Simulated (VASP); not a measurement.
Calculation: LDA (Ceperley-Alder, Perdew-Zunger), VASP's LDA PAW potentials (set 64) (plane waves; VASP 6.6.1).

Gaps are without spin-orbit coupling.

| Item | Result |
|---|---|
| volume per atom | 12.69 Å³/atom |
| band gap (over mesh and band path) | 0.22 eV |
| smallest direct gap (over mesh and band path) | 0.32 eV |

Which relaxed crystal gives these values?
A. WS2, P6_3/mmc (194)
B. RuSi, P2_13 (198)
C. CuCl, F-43m (216)
D. PbI2, P-3m1 (164)

B, RuSi, P2_13 (198)
